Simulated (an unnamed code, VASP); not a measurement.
# Cross-check of SnSe2 between VASP and the unnamed code, part 3 of 3

One calculation is typed for both programs; each brings its own data sets. How far apart do they land? The cell is taken from a series of runs on this material, whose earlier steps may have relaxed, scaled, displaced or heated it; both programs get it as it stands.

VASP 6.6.1 and the unnamed code.

So far: Set-up; the unnamed code: zone-centre phonons, PBE, pair 1; VASP: zone-centre phonons, PBE, pair 1; Differences.

### 5. VASP: zone-centre phonons, PBE, pair 2

Level of this step: PBE; plane waves and PAW (Sn_d, Se) (VASP).

Second derivatives magnify differences that forces hide, and they need a tight electronic threshold.

Contents of INCAR:

```
SYSTEM = SnSe2
PREC = Accurate
ENCUT = 500
EDIFF = 1E-08
NELM = 120
ISMEAR = 0
SIGMA = 0.01
LREAL = .FALSE.
ALGO = Normal
GGA = PE
NBANDS = 19
LORBIT = 11
LWAVE = .FALSE.
LCHARG = .FALSE.
ISIF = 2
IBRION = 8
LASPH = .TRUE.
GGA_COMPAT = .FALSE.
EFERMI = MIDGAP
NELMDL = -8
KPAR = 2
```

Contents of POSCAR:

```
SnSe2
1.0
    3.8683279779      0.0000000000      0.0000000000
   -1.9341639889      3.4840731110      0.0000000000
    0.0000000000      0.0000000000     29.9272000000
Sn Se
1 2
Direct
    0.0000000000      0.0000000000      0.3341441899
    0.3336512004      0.6673024007      0.3866115039
    0.6663487996      0.3326975993      0.2816768759
```

Contents of KPOINTS:

```
Automatic mesh
0
Gamma
9 9 1
0 0 0
```

Potentials, in the order of the species: Sn_d and Se (PBE family, release 64).

Run with:

```bash
$ mpirun -np 2 vasp_std
```

Numbers of over 12 decimals in the logs are rounded to 6 here.

What it wrote:

```text
[... set-up lines as in an earlier step ...]
 entering main loop
       N       E                     dE             d eps       ncg     rms          rms(c)
DAV:   1     0.170674961089E+03    0.17067E+03   -0.10047E+04  1150   0.974E+02
DAV:   2     0.856284358546E+01   -0.16211E+03   -0.15852E+03  1319   0.211E+02
DAV:   3    -0.115533623130E+02   -0.20116E+02   -0.19997E+02  1185   0.847E+01
DAV:   4    -0.121111870155E+02   -0.55782E+00   -0.55693E+00  1297   0.175E+01
[...]
DAV:  26    -0.118289924895E+02   -0.11714E-06    0.72637E-10   921   0.853E-05    0.350E-05
DAV:  27    -0.118289925111E+02   -0.21608E-07    0.17990E-09  1020   0.432E-05    0.689E-06
DAV:  28    -0.118289925148E+02   -0.36998E-08    0.18872E-09   885   0.323E-05
   1 F= -.11828993E+02 E0= -.11828993E+02  d E =0.000000E+00
 Linear response reoptimize wavefunctions to high precision
DAV:   1    -0.118289925175E+02   -0.27217E-08    0.19103E-09  1001   0.167E-05
DAV:   2    -0.118289925175E+02   -0.10914E-10    0.19105E-09   683   0.760E-06
[...]
RMM:  11    -0.802181694190E-01   -0.57363E-07   -0.81311E-08  2061   0.426E-05    0.973E-06
RMM:  12    -0.802181931875E-01   -0.23769E-07    0.85426E-09  2006   0.314E-05    0.365E-06
RMM:  13    -0.802181884490E-01    0.47385E-08    0.51005E-08  2044   0.219E-05    0.310E-06
 first order change of Fermi-energy  -0.21751E-01
 force on displaced ion       2 direction 2 :  -0.000  -2.439   0.294
 Linear response progress:
  Degree of freedom:   6/  6
       N       E                     dE             d eps       ncg     rms          rms(c)
RMM:   1    -0.113372553438E+00   -0.11337E+00    0.65932E-02  2193   0.144E+00
RMM:   2    -0.111774575083E+00    0.15980E-02   -0.22496E-03  1685   0.240E-01    0.885E-02
RMM:   3    -0.111573160632E+00    0.20141E-03   -0.27093E-04  1850   0.878E-02    0.413E-02
RMM:   4    -0.111522807750E+00    0.50353E-04   -0.60369E-05  1877   0.407E-02    0.225E-02
[...]
RMM:  12    -0.111516131909E+00   -0.65804E-06    0.56881E-08  2006   0.263E-04    0.287E-05
RMM:  13    -0.111516072646E+00    0.59264E-07   -0.55619E-07  2034   0.909E-05    0.147E-05
RMM:  14    -0.111516072581E+00    0.64774E-10    0.45711E-08  1878   0.967E-05    0.812E-06
 first order change of Fermi-energy   0.26880E+00
 force on displaced ion       2 direction 3 :   0.000   0.292  -7.746
 Linear response finished
```

OUTCAR, selected parts (step 5):

```text
  Total       -0.3725683     -1.7129514      0.0264163     -0.0000000     -0.0013557     -0.0000000
  in kB       -1.4799256     -6.8042300      0.1049314     -0.0000000     -0.0053852     -0.0000000
  external PRESSURE =      -2.7264081 kB  Pullay stress =       0.0000000 kB

 POSITION                                       TOTAL-FORCE (eV/Angst)
 -----------------------------------------------------------------------------------
      0.00000      0.00000     10.00000         0.000000      0.000000      0.000000
      0.00000      2.32493     11.57020        -0.000000     -0.000441      0.012157
      1.93416      1.15914      8.42980         0.000000      0.000441     -0.012157
 -----------------------------------------------------------------------------------
    total drift:                                0.000001      0.000000      0.000013

[... 1 part as in an earlier step ...]

[... 1 further part left out ...]
```

### 6. The unnamed code: zone-centre phonons, PBE, pair 2

The same cell, functional and mesh now go to the unnamed code, which takes its cutoff from its data sets.

The cell is taken from a series of runs on this material, whose earlier steps may have relaxed, scaled, displaced or heated it; both programs get it as it stands.

Contents of input.yaml:

```yaml
crystal:
  lattice:
    - [3.8683279779, 0.0, 0.0]
    - [-1.9341639889, 3.484073111, 0.0]
    - [0.0, 0.0, 29.9272]
  atoms:
    - { symbol: Sn, position: [0.0, 0.0, 0.3341441899] }
    - { symbol: Se, position: [0.3336512003, 0.6673024007, 0.3866115039] }
    - { symbol: Se, position: [0.6663487997, 0.3326975993, 0.2816768759] }
  periodic: [true, true, false]
kpoints:
  mp_grid: { grid: [9, 9, 1] }
hamiltonian:
  xc: pbe
  pseudopotentials: { kind: paw, paw: { folder: soft_1 } }
scf:
  occupations: { method: fixed }
output:
  eigenvalues: true
phonons:
  method: dfpt
```

Run with:

```bash
$ dft run input.yaml --threads 4 --pin off --max-ram 16384MiB --backend cpu --events-out ev --progress --plain --runs-dir out
```

What it wrote:

```text
[...]
Crystal: 3 atoms, lattice volume = 403.345 Å³
Basis set: ecut = 420 eV, 7965 PW (Γ), exchange–correlation on 54×54×432 points (8 copies of the dense FFT grid, shifted against one another)
Bands: 28, of which v1, the nominal top of the filled ones, is band 23 counted from 1 (22 counted from 0)
Symmetry: 4 space group operations
[...]
k-point 24: bands = [... 19 lower, -9.1110, -7.9758, -7.1297, -6.4745, -4.3719, -1.5073, -0.6953, -0.4955, ... 1 higher]
  ° read free of the cell's end (the report's vacuum.weakly_bound_levels)
[...]
ASR residual: 5.970e-5 → 0.000e0 eV/Å²; symmetrization residual: 3.883e-5 eV/Å²
[...]
ASR residual per site (eV/Å²): 5.97e-5 4.88e-5 4.20e-5
  Γ frequencies (cm⁻¹): 0.00 0.00 0.00 101.64 104.55 120.73 139.60 169.63 239.03
[...]
[key lines of the parts left out:]
SCF converged after 10 iterations
Free energy (F): -16963.447542 eV
Fermi energy:    -6.132911 eV
```

The job ended after 70 s (4 threads of Arm Neoverse V2, shared host; peak memory 1.4 GiB).

### 7. Side by side

What differs besides the data sets and the points named for the pairs above, as far as they apply: the data sets hold 46 valence electrons in the unnamed code (on its PAW soft_1 files) and 26 in VASP. Total energies have different zeros and are not compared.

Both answers:

```csv
quantity,unnamed code,VASP,difference
optical mode 1 (cm⁻¹),101.6,101.9,-0.30 %
optical mode 2 (cm⁻¹),104.5,104.6,-0.01 %
optical mode 3 (cm⁻¹),120.7,120.6,+0.08 %
optical mode 4 (cm⁻¹),139.6,139.6,-0.03 %
optical mode 5 (cm⁻¹),169.6,169.8,-0.11 %
optical mode 6 (cm⁻¹),239.0,239.6,-0.24 %
```

Modes are paired by rising frequency, not by their patterns, so a pair may set unlike modes beside each other; they are those without the splitting of longitudinal modes. Where the cell holds vacuum, a pressure given here is an average over it and none of the material.

### 8. What came out

```yaml
r_m_s_difference_of_the_optical_zone_centre_modes_each_program_s_sorted_by_frequency_zone_centre_phonons_pbe_pair_1: 0.30 cm⁻¹
r_m_s_difference_of_the_optical_zone_centre_modes_each_program_s_sorted_by_frequency_zone_centre_phonons_pbe_pair_2: 0.28 cm⁻¹
```

The r.m.s. difference of the optical zone-centre modes, each program's sorted by frequency is 0.30 cm⁻¹ (zone-centre phonons, PBE, pair 1). The data sets hold unlike numbers of valence electrons (46 in the unnamed code and 26 in VASP), so part of the differences may come from the potentials. Such differences can come from data sets, numerical settings and the points named under the comparisons, not from the functional's error against experiment.

[Lines on the potential files, build, host, timing and source positions are cut from VASP's logs without a mark.]

[Logs are printed without paths, hosts, clocks, repeated set-up lines and the standing remarks that a program may print on its own settings, such as how far it seeks lower states.]

[Hosts, paths, dates, database ids (printed as entryN), source tags and the programs' standing remarks are cut or masked in the printed files.]

[VASP runs that did not converge can be left out without a line of their own.]
